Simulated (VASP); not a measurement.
All values below come from r2SCAN meta-GGA, VASP's PBE PAW potentials (set 64) (plane waves; VASP).

The input files of a VASP run:

**POSCAR**
```
FeGe
1
    4.7080730897     0.0000000000    -0.0000000000
   -0.0000000000     4.7080730897     0.0000000000
    0.0000000000    -0.0000000000     4.7080730897
Fe Ge
4 4
Direct
  0.1353812228   0.1353812228   0.1353812228
  0.3646187772   0.8646187772   0.6353812228
  0.6353812228   0.3646187772   0.8646187772
  0.8646187772   0.6353812228   0.3646187772
  0.8441800210   0.8441800210   0.8441800210
  0.6558199790   0.1558199790   0.3441800210
  0.3441800210   0.6558199790   0.1558199790
  0.1558199790   0.3441800210   0.6558199790
```

File KPOINTS:
```
Automatic mesh
0
Gamma
6 6 6
0 0 0
```

### INCAR
```
SYSTEM = FeGe
PREC = Accurate
ENCUT = 400
EDIFF = 1E-6
NELM = 100
ALGO = Normal
LREAL = .FALSE.
LASPH = .TRUE.
ISMEAR = 1
SIGMA = 0.1
METAGGA = R2SCAN
LMIXTAU = .TRUE.
LMAXMIX = 4
ISPIN = 2
LORBIT = 10
LWAVE = .FALSE.
LCHARG = .FALSE.
IBRION = 2
ISIF = 3
NSW = 60
EDIFFG = -0.02
```

POTCAR, in this order: Fe Ge_d (PBE.64 set). Program: vasp_std. The INCAR's line for the spin-polarised start is left out here.

The resulting files:

File OUTCAR:
```
 ion  position               nearest neighbor table
   1  0.135  0.135  0.135-   5 2.37   6 2.46   7 2.46   8 2.46   7 2.64   8 2.64   6 2.64   3 2.89
                             4 2.89   2 2.89   2 2.89   4 2.89   3 2.89
   2  0.365  0.865  0.635-   6 2.37   5 2.46   7 2.46   8 2.46   7 2.64   8 2.64   5 2.64   1 2.89
                             1 2.89   3 2.89   3 2.89   4 2.89   4 2.89
   3  0.635  0.365  0.865-   7 2.37   6 2.46   5 2.46   8 2.46   8 2.64   6 2.64   5 2.64   1 2.89
                             4 2.89   2 2.89   2 2.89   4 2.89   1 2.89
   4  0.865  0.635  0.365-   8 2.37   6 2.46   7 2.46   5 2.46   6 2.64   5 2.64   7 2.64   1 2.89
                             3 2.89   2 2.89   1 2.89   2 2.89   3 2.89
   5  0.844  0.844  0.844-   1 2.37   2 2.46   3 2.46   4 2.46   3 2.64   4 2.64   2 2.64   6 2.91
                             7 2.91   8 2.91   6 2.91   8 2.91   7 2.91
   6  0.656  0.156  0.344-   2 2.37   1 2.46   3 2.46   4 2.46   3 2.64   4 2.64   1 2.64   8 2.91
                             5 2.91   5 2.91   7 2.91   7 2.91   8 2.91
   7  0.344  0.656  0.156-   3 2.37   2 2.46   1 2.46   4 2.46   4 2.64   2 2.64   1 2.64   8 2.91
                             5 2.91   8 2.91   6 2.91   6 2.91   5 2.91
   8  0.156  0.344  0.656-   4 2.37   2 2.46   3 2.46   1 2.46   2 2.64   1 2.64   3 2.64   7 2.91
                             5 2.91   7 2.91   5 2.91   6 2.91   6 2.91
  LATTYP: Found a simple cubic cell.
 ALAT       =     4.7080730897
 Subroutine PRICEL returns:
 Original cell was already a primitive cell.
 Subroutine GETGRP returns: Found 12 space group operations
The static configuration has the point symmetry C_3 .
 The point group associated with its full space group is T   .
The dynamic configuration has the point symmetry C_3 .
The overall configuration has the point symmetry C_3 .
 Subroutine INISYM returns: Found 12 space group operations
 Subroutine IBZKPT returns following result:
 Found     24 irreducible k-points:

 Following reciprocal coordinates:
            Coordinates               Weight
  0.000000  0.000000  0.000000      1.000000
  0.166667  0.000000  0.000000      6.000000
  0.333333  0.000000  0.000000      6.000000
  0.500000  0.000000  0.000000      3.000000
  0.166667  0.166667  0.000000     12.000000
  0.333333  0.166667  0.000000     12.000000
 -0.166667  0.333333  0.000000     12.000000
  0.500000  0.166667  0.000000      6.000000
...
```

**OSZICAR**
```
       N       E                     dE             d eps       ncg     rms          rms(c)
DAV:   1     0.876957853003E+03    0.87696E+03   -0.31678E+04  6352   0.373E+03
DAV:   2     0.729727916437E+02   -0.80399E+03   -0.76502E+03  5376   0.934E+02
DAV:   3    -0.111746199602E+03   -0.18472E+03   -0.17521E+03  5376   0.262E+02
DAV:   4    -0.126647171185E+03   -0.14901E+02   -0.14597E+02  6584   0.836E+01
DAV:   5    -0.127030930188E+03   -0.38376E+00   -0.38299E+00  6232   0.154E+01    0.277E+01
DAV:   6    -0.125114596750E+03    0.19163E+01   -0.12380E+02  6496   0.975E+01    0.376E+01
DAV:   7    -0.111596720862E+03    0.13518E+02   -0.39631E+01  6080   0.627E+01    0.675E+00
DAV:   8    -0.111995049051E+03   -0.39833E+00   -0.47595E+00  6752   0.976E+00    0.392E+00
DAV:   9    -0.111990983727E+03    0.40653E-02   -0.33542E-01  6240   0.508E+00    0.177E+00
DAV:  10    -0.112034712879E+03   -0.43729E-01   -0.10340E-01  6560   0.244E+00    0.139E+00
DAV:  11    -0.112053903160E+03   -0.19190E-01   -0.17558E-02  6560   0.892E-01    0.147E+00
DAV:  12    -0.112038256809E+03    0.15646E-01   -0.66325E-03  7144   0.801E-01    0.158E+00
DAV:  13    -0.112044020893E+03   -0.57641E-02   -0.21180E-01  7552   0.442E+00    0.151E+00
DAV:  14    -0.112076768195E+03   -0.32747E-01   -0.44954E-02  7184   0.217E+00    0.380E-01
DAV:  15    -0.112081370429E+03   -0.46022E-02   -0.71465E-03  6432   0.577E-01    0.165E-01
DAV:  16    -0.112081831166E+03   -0.46074E-03   -0.11634E-03  6680   0.215E-01    0.761E-02
DAV:  17    -0.112081957787E+03   -0.12662E-03   -0.25603E-04  6112   0.999E-02    0.432E-02
DAV:  18    -0.112081976501E+03   -0.18715E-04   -0.77451E-05  5568   0.634E-02    0.216E-02
DAV:  19    -0.112081989788E+03   -0.13287E-04   -0.17720E-05  5752   0.309E-02    0.902E-03
DAV:  20    -0.112081993881E+03   -0.40922E-05   -0.44242E-06  4656   0.146E-02    0.603E-03
DAV:  21    -0.112081994582E+03   -0.70117E-06   -0.92447E-07  2840   0.877E-03
   1 F= -.11208199E+03 E0= -.11208120E+03  d E =-.112082E+03  mag=     7.8537
       N       E                     dE             d eps       ncg     rms          rms(c)
DAV:   1    -0.112080833349E+03    0.11605E-02   -0.28966E-01  5424   0.249E+00    0.295E-01
DAV:   2    -0.112082788161E+03   -0.19548E-02   -0.70092E-03  6192   0.628E-01    0.142E-01
DAV:   3    -0.112083050448E+03   -0.26229E-03   -0.47533E-04  7264   0.158E-01    0.482E-02
DAV:   4    -0.112083030400E+03    0.20048E-04   -0.10687E-04  7392   0.964E-02    0.434E-02
DAV:   5    -0.112083024975E+03    0.54253E-05   -0.21505E-05  5888   0.470E-02    0.944E-03
DAV:   6    -0.112083022909E+03    0.20651E-05   -0.47431E-06  4832   0.184E-02    0.513E-03
DAV:   7    -0.112083022174E+03    0.73503E-06   -0.50670E-07  2736   0.818E-03
   2 F= -.11208302E+03 E0= -.11208229E+03  d E =-.102759E-02  mag=     7.8502
       N       E                     dE             d eps       ncg     rms          rms(c)
DAV:   1    -0.112082753364E+03    0.26955E-03   -0.52397E-02  5424   0.106E+00    0.125E-01
DAV:   2    -0.112083110979E+03   -0.35762E-03   -0.12839E-03  6192   0.270E-01    0.604E-02
DAV:   3    -0.112083158428E+03   -0.47448E-04   -0.85615E-05  7240   0.662E-02    0.202E-02
DAV:   4    -0.112083156323E+03    0.21048E-05   -0.18410E-05  7400   0.398E-02    0.174E-02
DAV:   5    -0.112083154654E+03    0.16683E-05   -0.35950E-06  4560   0.194E-02    0.419E-03
DAV:   6    -0.112083153802E+03    0.85248E-06   -0.79784E-07  2728   0.869E-03
   3 F= -.11208315E+03 E0= -.11208245E+03  d E =-.115922E-02  mag=     7.8488
```

**OUTCAR**
```
------------------------ aborting loop because EDIFF is reached ----------------------------------------
  FORCE on cell =-STRESS in cart. coord.  units (eV):
  Direction    XX          YY          ZZ          XY          YZ          ZX
  --------------------------------------------------------------------------------------
  Total        0.1451796      0.1451796      0.1451796     -0.0000000      0.0000000      0.0000000
  in kB        2.2306006      2.2306006      2.2306006     -0.0000000      0.0000000      0.0000000
  external PRESSURE =       2.2306006 kB  Pullay stress =       0.0000000 kB
  volume of cell :      104.28
      direct lattice vectors                 reciprocal lattice vectors
     4.706862068 -0.000000000  0.000000000     0.212455769  0.000000000 -0.000000000
     0.000000000  4.706862068  0.000000000     0.000000000  0.212455769 -0.000000000
     0.000000000  0.000000000  4.706862068    -0.000000000  0.000000000  0.212455769
 POSITION                                       TOTAL-FORCE (eV/Angst)
 -----------------------------------------------------------------------------------
      0.63420      0.63420      0.63420        -0.008317     -0.008317     -0.008317
      1.71923      4.07266      2.98763         0.008317      0.008317     -0.008317
      2.98763      1.71923      4.07266        -0.008317      0.008317      0.008317
      4.07266      2.98763      1.71923         0.008317     -0.008317      0.008317
      3.97518      3.97518      3.97518        -0.004446     -0.004446     -0.004446
      3.08512      0.73168      1.62175         0.004446      0.004446     -0.004446
      1.62175      3.08512      0.73168        -0.004446      0.004446      0.004446
      0.73168      1.62175      3.08512         0.004446     -0.004446      0.004446
 -----------------------------------------------------------------------------------
    total drift:                               -0.000002     -0.000001     -0.000000
  FREE ENERGIE OF THE ION-ELECTRON SYSTEM (eV)
  ---------------------------------------------------
  free  energy   TOTEN  =      -112.0831538020 eV

  energy  without entropy=     -112.0810291767  energy(sigma->0) =     -112.08244559

 total charge

# of ion       s       p       d       tot
------------------------------------------
    1        0.381   0.513   6.356   7.250
    2        0.381   0.513   6.356   7.250
    3        0.381   0.513   6.356   7.250
    4        0.381   0.513   6.356   7.250
    5        1.116   1.261  10.105  12.482
    6        1.116   1.261  10.105  12.482
    7        1.116   1.261  10.105  12.482
    8        1.116   1.261  10.105  12.482
--------------------------------------------------
tot          5.985   7.098  65.844  78.927

 magnetization (x)

# of ion       s       p       d       tot
------------------------------------------
    1        0.008  -0.013   2.205   2.200
    2        0.008  -0.013   2.205   2.200
    3        0.008  -0.013   2.205   2.200
    4        0.008  -0.013   2.205   2.200
    5        0.002  -0.121  -0.016  -0.134
    6        0.002  -0.121  -0.016  -0.134
    7        0.002  -0.121  -0.016  -0.134
    8        0.002  -0.121  -0.016  -0.134
--------------------------------------------------
tot          0.040  -0.533   8.758   8.264

 reached required accuracy - stopping structural energy minimisation
```
(Selected blocks of OUTCAR.)

CONTCAR:
```
FeGe
   1.00000000000000
     4.7068620682120592   -0.0000000000000000    0.0000000000000000
     0.0000000000000000    4.7068620682120592    0.0000000000000000
     0.0000000000000000    0.0000000000000000    4.7068620682120592
  Fe              Ge
     4     4
Direct
     0.1347401879737160    0.1347401879737160    0.1347401879737160
     0.3652598120262840    0.8652598120262840    0.6347401879737160
     0.6347401879737160    0.3652598120262840    0.8652598120262840
     0.8652598120262840    0.6347401879737160    0.3652598120262840
     0.8445494940521910    0.8445494940521910    0.8445494940521910
     0.6554505059478090    0.1554505059478090    0.3445494940521910
     0.3445494940521910    0.6554505059478090    0.1554505059478090
     0.1554505059478090    0.3445494940521910    0.6554505059478090
```

The run has a spin-polarised start.

The structure comes from a computed database's FeGe entry (P2_13); how it stands against other phases isn't given here. This run relaxes it. Symmetry was kept, so distortions that lower it aren't found. The start is the result of an earlier pass.
